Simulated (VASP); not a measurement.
A convergence study with VASP on K₂S (antifluorite): a few settings are varied, all else stays as given below, so the limit is that of these other settings.

```
CELL_PARAMETERS angstrom
      0.00000     3.70500     3.70500
      3.70500     0.00000     3.70500
      3.70500     3.70500     0.00000
ATOMIC_POSITIONS crystal
  K  0.25000 0.25000 0.25000
  K  0.75000 0.75000 0.75000
  S  0.00000 0.00000 0.00000
```

The numbers are results of PBE GGA, VASP's PBE PAW potentials (set 64) (plane waves; VASP 6.6.1), not measurements. The last row used: 550 eV cut-off, 12×12×12 Γ-centred mesh, second-order Methfessel-Paxton smearing of 0.40 eV, potentials K_sv S.

Gaps are read on the run's mesh, which can miss a band edge.

```
setting                                   E (eV/atom)  pressure (GPa)  gap on the mesh (eV)  irreducible k-points
----------------------------------------  -----------  --------------  --------------------  --------------------
ISMEAR = -1, SIGMA = 0.01, 3×3×3 mesh         -3.1381            0.45                 2.402                     4
ISMEAR = -1, SIGMA = 0.1, 3×3×3 mesh          -3.1381            0.45                 2.402                     4
ISMEAR = 0, SIGMA = 0.01, 3×3×3 mesh          -3.1381            0.45                 2.402                     4
ISMEAR = 0, SIGMA = 0.2, 3×3×3 mesh           -3.1381            0.45                 2.402                     4
ISMEAR = 1, SIGMA = 0.05, 3×3×3 mesh          -3.1377            0.45                 2.402                     4
ISMEAR = 1, SIGMA = 0.2, 3×3×3 mesh           -3.1350            0.42                 2.403                     4
ISMEAR = 2, SIGMA = 0.05, 3×3×3 mesh          -3.1377            0.45                 2.402                     4
ISMEAR = 2, SIGMA = 0.2, 3×3×3 mesh           -3.1349            0.41                 2.403                     4
ISMEAR = -1, SIGMA = 0.01, 6×6×6 mesh         -3.1392            0.45                 2.375                    16
ISMEAR = -1, SIGMA = 0.2, 6×6×6 mesh          -3.1389            0.45                 2.375                    16
ISMEAR = 0, SIGMA = 0.01, 6×6×6 mesh          -3.1392            0.45                 2.375                    16
ISMEAR = 0, SIGMA = 0.4, 6×6×6 mesh           -3.1392            0.45                 2.375                    16
ISMEAR = 1, SIGMA = 0.05, 6×6×6 mesh          -3.1390            0.44                 2.375                    16
ISMEAR = 1, SIGMA = 0.4, 6×6×6 mesh           -3.1314            0.41                 2.379                    16
ISMEAR = 2, SIGMA = 0.05, 6×6×6 mesh          -3.1390            0.44                 2.375                    16
ISMEAR = 2, SIGMA = 0.4, 6×6×6 mesh           -3.1317            0.41                 2.378                    16
ISMEAR = -1, SIGMA = 0.05, 12×12×12 mesh      -3.1392            0.45                 2.375                    72
ISMEAR = -1, SIGMA = 0.2, 12×12×12 mesh       -3.1389            0.45                 2.375                    72
ISMEAR = 0, SIGMA = 0.1, 12×12×12 mesh        -3.1392            0.45                 2.375                    72
ISMEAR = 0, SIGMA = 0.4, 12×12×12 mesh        -3.1392            0.45                 2.375                    72
ISMEAR = 1, SIGMA = 0.1, 12×12×12 mesh            ___            0.42                 2.376                    72
ISMEAR = 1, SIGMA = 0.4, 12×12×12 mesh        -3.1314            0.41                 2.379                    72
ISMEAR = 2, SIGMA = 0.1, 12×12×12 mesh            ___             ___                 2.376                    72
ISMEAR = 2, SIGMA = 0.4, 12×12×12 mesh        -3.1317            0.41                 2.378                    72
```

Question: Some entries are withheld; supply them.

Answer: 
- ISMEAR = 1, SIGMA = 0.1, 12×12×12 mesh, E (eV/atom): -3.1385
- ISMEAR = 2, SIGMA = 0.1, 12×12×12 mesh, E (eV/atom): -3.1386
- ISMEAR = 2, SIGMA = 0.1, 12×12×12 mesh, pressure (GPa): 0.43

Left out are rungs that failed or repeat a setting and relaxations that didn't move; long series are thinned to 24 rows.

The compound is K2S in the antifluorite structure. The cell was not relaxed at this level.
